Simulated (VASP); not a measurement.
# LaP (F-43m) in VASP: electric field gradients with PBEsol

Aim: the electric field gradients of LaP with PBEsol.

Program: VASP 6.6.1. These are calculated values, not measurements. Logs are shortened: lines on timing, memory, paths and dates and some standing lists are left out, and cuts for length are marked.

## Step 1: The cell of the first run

The structure is cubic, space group F-43m (No. 216). The conventional cell has a = 6.547 Å, b = 6.547 Å, c = 6.547 Å, α = 90.00°, β = 90.00°, γ = 90.00°. Within 3.7 Å of La (site symmetry -43m) lie 4 P at 2.83 Å. Within 3.7 Å of P (site symmetry -43m) lie 4 La at 2.83 Å.

## Step 2: Electric field gradients, PBEsol

The input, INCAR:

```
SYSTEM = LaP
PREC     = Accurate       ! precision mode
ENCUT    = 400            ! plane-wave cutoff, eV
EDIFF    = 1E-8           ! SCF threshold, eV
ISMEAR   = 0              ! smearing method
SIGMA    = 0.05           ! smearing width, eV
LREAL    = .FALSE.        ! projectors in reciprocal space
LASPH    = .TRUE.         ! aspherical terms in the spheres
NELM     = 200            ! most SCF steps
ALGO     = Normal         ! electronic algorithm
ISIF     = 2              ! what is computed and relaxed
LWAVE    = .FALSE.        ! write WAVECAR
LCHARG   = .FALSE.        ! write CHGCAR
GGA      = PS             ! functional
LEFG     = .TRUE.       
NBANDS   = 15             ! bands
GGA_COMPAT= .FALSE.      
LMAXMIX  = 6              ! l up to which the mixer works
```

The input, KPOINTS:

```
regular mesh
0
G
  10 10 10
  0 0 0
```

The input, POSCAR:

```
LaP
1.0
    0.0000000000      3.2734161805      3.2734161805
    3.2734161805      0.0000000000      3.2734161805
    3.2734161805      3.2734161805      0.0000000000
La P
1 1
Direct
    0.0000000000      0.0000000000      0.0000000000
    0.2500000000      0.2500000000      0.2500000000
```

Potentials or basis: VASP PAW PBE potentials, release 64 (La, P).

On the command line:

```sh
cat potpaw_PBE.64/La/POTCAR potpaw_PBE.64/P/POTCAR > POTCAR
mpirun -np 1 vasp_std > vasp.out
```

OUTCAR:

```text
SYSTEM = LaP
   PREC = Accurate
   ENCUT = 400
   EDIFF = 1E-8
   ISMEAR = 0
   LREAL = .FALSE.
   LASPH = .TRUE.
   NELM = 200
   ISIF = 2
   GGA = PS

 ion  position               nearest neighbor table
   1  0.000  0.000  0.000-   2 2.83   2 2.83   2 2.83   2 2.83
   2  0.250  0.250  0.250-   1 2.83   1 2.83   1 2.83   1 2.83

  LATTYP: Found a face centered cubic cell.
 ALAT       =     6.5468323610

  Lattice vectors:

 A1 = (   0.0000000000,   3.2734161805,   3.2734161805)
 A2 = (   3.2734161805,   0.0000000000,   3.2734161805)
 A3 = (   3.2734161805,   3.2734161805,   0.0000000000)

Analysis of symmetry for initial positions (statically):
=====================================================================
 Subroutine PRICEL returns:
 Original cell was already a primitive cell.

 Routine SETGRP: Setting up the symmetry group for a
 face centered cubic supercell.

 Subroutine GETGRP returns: Found 24 space group operations
 (whereof 24 operations were pure point group operations)
 out of a pool of 48 trial point group operations.

The static configuration has the point symmetry T_d .

Analysis of symmetry for dynamics (positions and initial velocities):
=====================================================================
 Subroutine PRICEL returns:
 Original cell was already a primitive cell.

 Routine SETGRP: Setting up the symmetry group for a
 face centered cubic supercell.

 Subroutine GETGRP returns: Found 24 space group operations
 (whereof 24 operations were pure point group operations)
 out of a pool of 48 trial point group operations.

The dynamic configuration has the point symmetry T_d .

 Subroutine INISYM returns: Found 24 space group operations
 (whereof 24 operations are pure point group operations),
 and found     1 'primitive' translations

----------------------------------------------------------------------------------------

                                     Primitive cell

  volume of cell :      70.1510

  direct lattice vectors                    reciprocal lattice vectors
     0.000000000  3.273416180  3.273416180    -0.152745625  0.152745625  0.152745625
     3.273416180  0.000000000  3.273416180     0.152745625 -0.152745625  0.152745625
     3.273416180  3.273416180  0.000000000     0.152745625  0.152745625 -0.152745625

  length of vectors
[... 134 lines left out ...]
 fundamental gap:      1.4041486414
 Fermi energy:         4.2346126303

 k-point     1 :       0.0000    0.0000    0.0000
  band No.  band energies     occupation
      1     -27.8041      2.00000
      2     -11.4657      2.00000
      3     -11.4657      2.00000
      4     -11.4657      2.00000
      5      -4.5246      2.00000
      6       2.6139      2.00000
      7       2.6139      2.00000
      8       2.6139      2.00000
      9       5.6332      0.00000
     10       6.9208      0.00000
     11       6.9208      0.00000
     12       6.9208      0.00000
     13       6.9797      0.00000
     14       6.9797      0.00000
[... 401 lines left out ...]
      2     -11.7724      2.00000
      3     -11.5590      2.00000
      4     -11.5490      2.00000
      5      -3.8300      2.00000
      6       2.0136      2.00000
      7       3.5003      2.00000
      8       3.5291      2.00000
      9       5.4862      0.00000
     10       6.6795      0.00000
     11       6.8404      0.00000
     12       6.9743      0.00000
     13       6.9944      0.00000
     14       7.1322      0.00000
     15       7.1899      0.00000

 [... further k-points ...]

------------------------ aborting loop because EDIFF is reached ----------------------------------------

  FORCE on cell =-STRESS in cart. coord.  units (eV):
  Direction    XX          YY          ZZ          XY          YZ          ZX
  --------------------------------------------------------------------------------------
  -------------------------------------------------------------------------------------
  Total       -0.0057223     -0.0057223     -0.0057223      0.0000000      0.0000000      0.0000000
  in kB       -0.1306912     -0.1306912     -0.1306912      0.0000000      0.0000000      0.0000000
  external PRESSURE =      -0.1306912 kB  Pullay stress =       0.0000000 kB

 VOLUME and BASIS-vectors are now :
 -----------------------------------------------------------------------------
  energy-cutoff  :      400.00
  volume of cell :       70.15
      direct lattice vectors                 reciprocal lattice vectors
     0.000000000  3.273416180  3.273416180    -0.152745625  0.152745625  0.152745625
     3.273416180  0.000000000  3.273416180     0.152745625 -0.152745625  0.152745625
     3.273416180  3.273416180  0.000000000     0.152745625  0.152745625 -0.152745625

 POSITION                                       TOTAL-FORCE (eV/Angst)
 -----------------------------------------------------------------------------------
      0.00000      0.00000      0.00000         0.000000      0.000000      0.000000
      1.63671      1.63671      1.63671        -0.000000     -0.000000     -0.000000
 -----------------------------------------------------------------------------------
    total drift:                                0.000000      0.000000      0.000000

  FREE ENERGIE OF THE ION-ELECTRON SYSTEM (eV)
  ---------------------------------------------------
  free  energy   TOTEN  =       -13.1404550799 eV

  energy  without entropy=      -13.1404550799  energy(sigma->0) =      -13.14045508

 Electric field gradients (V/A^2)
---------------------------------------------------------------------
 ion       V_xx      V_yy      V_zz      V_xy      V_xz      V_yz
---------------------------------------------------------------------
   1       0.000     0.000     0.000    -0.000    -0.000    -0.000
   2      -0.000    -0.000     0.000    -0.001    -0.001    -0.001
---------------------------------------------------------------------

 Electric field gradients after diagonalization (V/A^2)
 (convention: |V_zz| > |V_xx| > |V_yy|)
----------------------------------------------------------------------
 ion       V_xx      V_yy      V_zz     asymmetry (V_yy - V_xx)/ V_zz
----------------------------------------------------------------------
   1       0.000     0.000    -0.001       0.000
   2       0.001     0.001    -0.001       0.000
----------------------------------------------------------------------

           NMR quadrupolar parameters

 Cq : quadrupolar parameter    Cq=e*Q*V_zz/h
 eta: asymmetry parameters     (V_yy - V_xx)/ V_zz
 Q  : nuclear electric quadrupole moment in mb (millibarn)
----------------------------------------------------------------------
 ion       Cq(MHz)       eta       Q (mb)
----------------------------------------------------------------------
   1      -0.000       0.000       1.000
   2      -0.000       0.000       1.000
----------------------------------------------------------------------
```

OSZICAR:

```text
N       E                     dE             d eps       ncg     rms          rms(c)
DAV:   1     0.127988115142E+03    0.12799E+03   -0.46642E+03  1410   0.102E+03
DAV:   2     0.140481426616E+01   -0.12658E+03   -0.11635E+03  1786   0.186E+02
DAV:   3    -0.133586921528E+02   -0.14764E+02   -0.14346E+02  2001   0.961E+01
DAV:   4    -0.140073136413E+02   -0.64862E+00   -0.64534E+00  2672   0.165E+01
DAV:   5    -0.140359010070E+02   -0.28587E-01   -0.28574E-01  1925   0.324E+00    0.464E+00
DAV:   6    -0.132150783948E+02    0.82082E+00   -0.26082E+00  2248   0.642E+00    0.301E+00
DAV:   7    -0.131430360140E+02    0.72042E-01   -0.26203E-01  2512   0.258E+00    0.149E+00
DAV:   8    -0.131398738263E+02    0.31622E-02   -0.56235E-02  2772   0.217E+00    0.296E-01
DAV:   9    -0.131397448720E+02    0.12895E-03   -0.76605E-03  2688   0.704E-01    0.176E-01
DAV:  10    -0.131403022253E+02   -0.55735E-03   -0.13630E-03  2453   0.374E-01    0.758E-02
DAV:  11    -0.131404405512E+02   -0.13833E-03   -0.38901E-04  2657   0.169E-01    0.218E-02
DAV:  12    -0.131404495546E+02   -0.90034E-05   -0.82084E-05  2536   0.683E-02    0.940E-03
DAV:  13    -0.131404540169E+02   -0.44623E-05   -0.16714E-05  1983   0.254E-02    0.309E-03
DAV:  14    -0.131404549395E+02   -0.92263E-06   -0.61286E-06  2647   0.108E-02    0.262E-03
DAV:  15    -0.131404550192E+02   -0.79666E-07   -0.43588E-07  2247   0.439E-03    0.178E-03
DAV:  16    -0.131404551197E+02   -0.10056E-06   -0.62332E-07  2125   0.425E-03    0.599E-04
DAV:  17    -0.131404550887E+02    0.31039E-07   -0.82673E-08  2625   0.215E-03    0.312E-04
DAV:  18    -0.131404550799E+02    0.88139E-08   -0.19035E-08  1670   0.781E-04
   1 F= -.13140455E+02 E0= -.13140455E+02  d E =-.153190E-18
```

stdout:

```text
POSCAR found type information on POSCAR LaP
 POSCAR found :  2 types and       2 ions
 scaLAPACK will be used
 -----------------------------------------------------------------------------
|                                                                             |
|                                                                             |
|     You enforced a specific xc type in the INCAR file but a different       |
|     I HOPE YOU KNOW WHAT YOU ARE DOING!                                     |
|                                                                             |
 -----------------------------------------------------------------------------

 LDA part: xc-table for (Slater+PW92), standard interpolation
 POSCAR, INCAR and KPOINTS ok, starting setup
 FFT: planning ... GRIDC
 FFT: planning ... GRID_SOFT
 FFT: planning ... GRID
 WAVECAR not read
 entering main loop
ion   1

ion   2
```

It took 73 s on 1 thread of Intel Xeon 8481C, shared host; peak memory 0.2 GiB.

Results:

```
Free energy                             : -13.1405 eV
Pressure                                : 0.0 GPa
Band gap on the k mesh                  : 1.40 eV
Largest electric field gradient by atom : under 0.05 V/Å² on every atom
```

Caveat: the PAW data sets were made with another functional, which shifts forces and pressure a little; spin-orbit coupling is left out, which moves the levels of the heavy elements. A k mesh can miss the band edges.
